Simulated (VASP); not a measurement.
# LuBi (F-43m) in VASP: single point with PBE

Aim: the single point of LuBi with PBE.

Everything below comes from runs of VASP 6.6.1. Logs are shortened: lines on timing, memory, paths and dates and some standing lists are left out, and cuts for length are marked.

### Step 1. The cell of the first run

The structure is cubic, space group F-43m (No. 216). Conventional cell: a = 6.925 Å, b = 6.925 Å, c = 6.925 Å, α = 90.00°, β = 90.00°, γ = 90.00°. Lu (site symmetry -43m) has 4 Bi at 3.00 Å within 3.9 Å. Bi (site symmetry -43m) has 4 Lu at 3.00 Å within 3.9 Å.

### Step 2. Single point, PBE

INCAR reads:

```
ALGO     = Normal         # electronic algorithm
EDIFF    = 1E-6           # SCF threshold, eV
ENCUT    = 600            # plane-wave cutoff, eV
GGA      = PE             # functional
GGA_COMPAT= False        
ISIF     = 2              # what is computed and relaxed
ISMEAR   = -5             # smearing method
LASPH    = True           # aspherical terms in the spheres
LCHARG   = False          # write CHGCAR
LREAL    = False          # projectors in reciprocal space
LWAVE    = False          # write WAVECAR
NBANDS   = 27             # bands
NELM     = 120            # most SCF steps
PREC     = Accurate       # precision mode
SIGMA    = 0.1            # smearing width, eV
```

KPOINTS reads:

```
k-points
0
Gamma
  4 4 4
```

POSCAR reads:

```
LuBi
1.0
    0.0000000000      3.4623562563      3.4623562563
    3.4623562563      0.0000000000      3.4623562563
    3.4623562563      3.4623562563      0.0000000000
Lu Bi
1 1
Direct
    0.0000000000      0.0000000000      0.0000000000
    0.2500000000      0.2500000000      0.2500000000
```

Potentials or basis: VASP PAW PBE potentials, release 64 (Lu, Bi_d).

The run is started by

```bash
cat potpaw_PBE.64/Lu/POTCAR potpaw_PBE.64/Bi_d/POTCAR > POTCAR
mpirun -np 1 vasp_std > vasp.out
```

OUTCAR:

```text
EDIFF = 1E-6
   ENCUT = 600
   GGA = PE
   ISIF = 2
   ISMEAR = -5
   LASPH = True
   LREAL = False
   NELM = 120
   PREC = Accurate

 ion  position               nearest neighbor table
   1  0.000  0.000  0.000-   2 3.00   2 3.00   2 3.00   2 3.00
   2  0.250  0.250  0.250-   1 3.00   1 3.00   1 3.00   1 3.00

  LATTYP: Found a face centered cubic cell.
 ALAT       =     6.9247125126

  Lattice vectors:

 A1 = (   0.0000000000,   3.4623562563,   3.4623562563)
 A2 = (   3.4623562563,   0.0000000000,   3.4623562563)
 A3 = (   3.4623562563,   3.4623562563,   0.0000000000)

Analysis of symmetry for initial positions (statically):
=====================================================================
 Subroutine PRICEL returns:
 Original cell was already a primitive cell.

 Routine SETGRP: Setting up the symmetry group for a
 face centered cubic supercell.

 Subroutine GETGRP returns: Found 24 space group operations
 (whereof 24 operations were pure point group operations)
 out of a pool of 48 trial point group operations.

The static configuration has the point symmetry T_d .

Analysis of symmetry for dynamics (positions and initial velocities):
=====================================================================
 Subroutine PRICEL returns:
 Original cell was already a primitive cell.

 Routine SETGRP: Setting up the symmetry group for a
 face centered cubic supercell.

 Subroutine GETGRP returns: Found 24 space group operations
 (whereof 24 operations were pure point group operations)
 out of a pool of 48 trial point group operations.

The dynamic configuration has the point symmetry T_d .

 Subroutine INISYM returns: Found 24 space group operations
 (whereof 24 operations are pure point group operations),
 and found     1 'primitive' translations

----------------------------------------------------------------------------------------

                                     Primitive cell

  volume of cell :      83.0128

  direct lattice vectors                    reciprocal lattice vectors
     0.000000000  3.462356256  3.462356256    -0.144410327  0.144410327  0.144410327
     3.462356256  0.000000000  3.462356256     0.144410327 -0.144410327  0.144410327
[... 54 lines left out ...]
   total plane-waves  NPLWV =  64000
   dimension x,y,z NGX =    40 NGY =   40 NGZ =   40
   dimension x,y,z NGXF=    80 NGYF=   80 NGZF=   80
   ions per type =               1   1
   NGX,Y,Z   is equivalent  to a cutoff of  13.58, 13.58, 13.58 a.u.
   NGXF,Y,Z  is equivalent  to a cutoff of  27.16, 27.16, 27.16 a.u.
 SYSTEM =  unknown system
   PREC   = accura    normal or accurate (medium, high low for compatibility)
   ISTART =      0    job   : 0-new  1-cont  2-samecut
   ICHARG =      2    charge: 1-file 2-atom 10-const
   ISPIN  =      1    spin polarized calculation?
   LNONCOLLINEAR =      F non collinear calculations
   LSORBIT =      F    spin-orbit coupling
   LASPH  =      T    aspherical Exc in radial PAW
   ENCUT  =  600.0 eV  44.10 Ry    6.64 a.u.   9.78  9.78  9.78*2*pi/ulx,y,z
   NELM   =    120;   NELMIN=  2; NELMDL= -5     # of ELM steps
   EDIFF  = 0.1E-05   stopping-criterion for ELM
   LREAL  =      F    real-space projection
[... 7 lines left out ...]
   TEBEG  =    0.0;   TEEND  =   0.0 temperature during run
   PSTRESS=    0.0 pullay stress
   NELECT =      40.0000    total number of electrons
   NUPDOWN=      -1.0000    fix difference up-down
   EMIN   =  10.00;   EMAX   =-10.00  energy-range for DOS
   EFERMI =   0.00;   METHOD = LEGACY
   ISMEAR =    -5;   SIGMA  =   0.10  broadening in eV -4-tet -1-fermi 0-gaus
   EFERMI_NEDOS =   21; number of points for ismear=-14 and -15
   IALGO  =     38    algorithm
   IMIX   =      4    mixing-type and parameters
     AMIX     =   0.40;   BMIX     =  1.00
     AMIX_MAG =   1.60;   BMIX_MAG =  1.00
  volume/ion in A,a.u.               =      41.51       280.10
  Fermi-wavevector in a.u.,A,eV,Ry     =   1.283452  2.425373 22.412195  1.647250
  Thomas-Fermi vector in A             =   2.415704
   LORBIT       =      0    0 simple, 1 ext, 2 COOP (PROOUT), +10 PAW based schemes
   GGA     = PE    functional components
   LHFCALC =     F    Hartree Fock is set to
   AEXX    =    0.0000 exact exchange contribution
   IVDW    =     0    specifies the selected vdW correction
   LEPSILON=     F    determine dielectric tensor
   LRPA    =     F    only Hartree local field effects (RPA)
 non-spin polarized calculation
 Fermi weights with tetrahedron method with Bloechl corrections
  energy-cutoff  :      600.00
  volume of cell :       83.01
 maximum number of plane-waves:      2788
   NGX = 19   NGY = 19   NGZ = 19

 number of electron      40.0000003 magnetization

 Free energy of the ion-electron system (eV)
  ---------------------------------------------------
  ext. energy  EPLUGINS =         0.00000000
  ---------------------------------------------------
  free energy    TOTEN  =        -8.91695755 eV

  energy without entropy =       -8.91695755  energy(sigma->0) =       -8.91695755

 E-fermi :   1.7547     XC(G=0):  -8.5725

 val. band max:        1.6355575577   @ k =   0.5000   0.5000   0.0000
 cond. band min:       3.1293070141   @ k =   0.5000   0.5000   0.0000
 fundamental gap:      1.4937494564
 Fermi energy:         1.7547128205

 k-point     1 :       0.0000    0.0000    0.0000
  band No.  band energies     occupation
      1     -54.5001      2.00000
      2     -25.1593      2.00000
      3     -25.1593      2.00000
      4     -25.1593      2.00000
      5     -19.0408      2.00000
      6     -19.0408      2.00000
[... 229 lines left out ...]
     26       9.0198      0.00000
     27       9.2452      0.00000

------------------------ aborting loop because EDIFF is reached ----------------------------------------

  FORCE on cell =-STRESS in cart. coord.  units (eV):
  Direction    XX          YY          ZZ          XY          YZ          ZX
  --------------------------------------------------------------------------------------
  -------------------------------------------------------------------------------------
  Total        0.4766419      0.4766419      0.4766419      0.0000000      0.0000000     -0.0000000
  in kB        9.1993583      9.1993583      9.1993583      0.0000000      0.0000000     -0.0000000
  external PRESSURE =       9.1993583 kB  Pullay stress =       0.0000000 kB

 VOLUME and BASIS-vectors are now :
 -----------------------------------------------------------------------------
  energy-cutoff  :      600.00
  volume of cell :       83.01
      direct lattice vectors                 reciprocal lattice vectors
     0.000000000  3.462356256  3.462356256    -0.144410327  0.144410327  0.144410327
     3.462356256  0.000000000  3.462356256     0.144410327 -0.144410327  0.144410327
     3.462356256  3.462356256  0.000000000     0.144410327  0.144410327 -0.144410327

 POSITION                                       TOTAL-FORCE (eV/Angst)
 -----------------------------------------------------------------------------------
      0.00000      0.00000      0.00000         0.000000     -0.000000      0.000000
      1.73118      1.73118      1.73118        -0.000000      0.000000      0.000000
 -----------------------------------------------------------------------------------
    total drift:                                0.000000      0.000000      0.000000

  FREE ENERGIE OF THE ION-ELECTRON SYSTEM (eV)
  ---------------------------------------------------
  free  energy   TOTEN  =        -8.9169575495 eV

  energy  without entropy=       -8.9169575495  energy(sigma->0) =       -8.91695755
```

OSZICAR:

```text
N       E                     dE             d eps       ncg     rms          rms(c)
DAV:   1     0.326057155810E+03    0.32606E+03   -0.19896E+04   553   0.470E+03
DAV:   2     0.273735332581E+02   -0.29868E+03   -0.29150E+03   432   0.602E+02
DAV:   3    -0.736318548910E+01   -0.34737E+02   -0.34442E+02   497   0.157E+02
DAV:   4    -0.929348461918E+01   -0.19303E+01   -0.19227E+01   677   0.340E+01
DAV:   5    -0.935450248400E+01   -0.61018E-01   -0.60934E-01   650   0.465E+00    0.524E+00
DAV:   6    -0.897317333227E+01    0.38133E+00   -0.71164E-01   645   0.886E+00    0.260E+00
DAV:   7    -0.891106448245E+01    0.62109E-01   -0.32980E-01   613   0.334E+00    0.588E-01
DAV:   8    -0.891557468163E+01   -0.45102E-02   -0.54631E-02   605   0.261E+00    0.247E-01
DAV:   9    -0.891653741733E+01   -0.96274E-03   -0.39128E-03   575   0.779E-01    0.116E-01
DAV:  10    -0.891693267494E+01   -0.39526E-03   -0.12598E-03   626   0.351E-01    0.232E-02
DAV:  11    -0.891694438354E+01   -0.11709E-04   -0.10984E-04   530   0.824E-02    0.109E-02
DAV:  12    -0.891695938818E+01   -0.15005E-04   -0.68094E-05   522   0.638E-02    0.687E-03
DAV:  13    -0.891695739702E+01    0.19912E-05   -0.15198E-05   528   0.428E-02    0.242E-03
DAV:  14    -0.891695754953E+01   -0.15251E-06   -0.22288E-06   369   0.902E-03
   1 F= -.89169575E+01 E0= -.89169575E+01  d E =0.000000E+00
```

stdout:

```text
POSCAR found type information on POSCAR LuBi
 POSCAR found :  2 types and       2 ions
 scaLAPACK will be used
 LDA part: xc-table for (Slater+PW92), standard interpolation
 POSCAR, INCAR and KPOINTS ok, starting setup
 FFT: planning ... GRIDC
 FFT: planning ... GRID_SOFT
 FFT: planning ... GRID
 WAVECAR not read
 entering main loop
```

It used 27 s of CPU time on 1 thread of Intel(R) Xeon(R) Processor (Emerald Rapids) (shared host).

What came out:

```yaml
Free_energy: -8.9170 eV
Pressure: 0.9 GPa
Band_gap_on_the_k_mesh: 1.49 eV
```

Levels at points of the mesh, in eV from the valence-band top:
| k point | band 18 | band 19 | band 20 | band 21 | band 22 | band 23 |
| --- | --- | --- | --- | --- | --- | --- |
| (0.00, 0.00, 0.00) | -0.36 | -0.36 | -0.36 | 1.83 | 3.07 | 3.07 |
| (0.50, 0.00, 0.00) | -2.15 | -0.17 | -0.17 | 2.63 | 3.27 | 3.27 |
| (0.50, 0.50, 0.00) | -2.28 | 0.00 | 0.00 | 1.49 | 2.37 | 3.55 |

Caveat: the structure was generated, so it needn't be the stable form of LuBi; spin-orbit coupling is left out, which moves the levels of the heavy elements. A k mesh can miss the band edges.
